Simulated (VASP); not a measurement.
These are PBEsol GGA, VASP's PBE PAW potentials (set 64) (plane waves; VASP 6.6.1) values and carry that method's errors.

A VASP calculation is set up with these files.

INCAR:
```
! general
SYSTEM =MnB
PREC   =Accurate
ENCUT  =400
LREAL  =.FALSE.
LASPH  =.TRUE.

! electronic loop
EDIFF  =1E-6
NELM   =100
ALGO   =Normal
LMAXMIX=4

! smearing
ISMEAR =0
SIGMA  =0.272

! functional
GGA    =PS

! spin
ISPIN  =2

! ions
ISIF   =2

! output
LWAVE  =.FALSE.
LCHARG =.FALSE.
LORBIT =11
```

**KPOINTS**
```
Automatic mesh
0
Gamma
4 6 5
0 0 0
```

**POSCAR**
```
MnB
1
    5.4805000000     0.0000000000     0.0000000000
    0.0000000000     2.9582400000     0.0000000000
    0.0000000000     0.0000000000     4.1079600000
Mn B
4 4
Direct
  0.1749100000   0.2500000000   0.8772400000
  0.8250900000   0.7500000000   0.1227600000
  0.3250900000   0.7500000000   0.3772400000
  0.6749100000   0.2500000000   0.6227600000
  0.0338400000   0.2500000000   0.3837800000
  0.9661600000   0.7500000000   0.6162200000
  0.4661600000   0.7500000000   0.8837800000
  0.5338400000   0.2500000000   0.1162200000
```

POTCAR, in this order: Mn_pv B (PBE.64 set). Program: vasp_std. The INCAR's line for the spin-polarised start is left out here.

At this cut-off the stress carries a Pulay error, which pulls relaxed volumes low. Gaps are read on the run's mesh, which can miss a band edge. The run has a spin-polarised start. Other spin orders were not tried in this run.

Question: What does the run give for the energy per atom (σ→0), cell moment, pressure, largest force, band gap (on the k-mesh)?

Answer: 
```json
{
 "energy per atom (σ→0)": "-8.907 eV/atom",
 "cell_moment": "7.11 μB",
 "band gap (on the k-mesh)": "none (metal, semimetal or under 0.01 eV)",
 "pressure": "-9.16 GPa",
 "largest_force": "0.132 eV/Å"
}
```

**OSZICAR**
```
...
DAV:   9    -0.713405387158E+02    0.65519E-01   -0.21247E-01  7856   0.361E+00    0.138E+00
DAV:  10    -0.713385020108E+02    0.20367E-02   -0.28224E-02  7100   0.120E+00    0.572E-01
DAV:  11    -0.713384978063E+02    0.42045E-05   -0.32646E-03  7754   0.378E-01    0.146E-01
DAV:  12    -0.713385306155E+02   -0.32809E-04   -0.34609E-04  7214   0.145E-01    0.607E-02
DAV:  13    -0.713385240837E+02    0.65317E-05   -0.28990E-05  7430   0.318E-02    0.239E-02
DAV:  14    -0.713385216909E+02    0.23929E-05   -0.30605E-06  5940   0.123E-02    0.693E-03
DAV:  15    -0.713385210952E+02    0.59572E-06   -0.47487E-07  3846   0.589E-03
   1 F= -.71338521E+02 E0= -.71254044E+02  d E =-.168954E+00  mag=     7.1076
```

The structure comes from a computed database's MnB entry; how it stands against other phases isn't given here. The cell was not relaxed at this level. The k-mesh is coarse (spacing up to 0.35 per Å, 2π included), so the numbers may not be converged in it. The run is one of a series of settings (KPOINTS 4×6×5 Γ-centred mesh against the base run), some of them coarse on purpose.
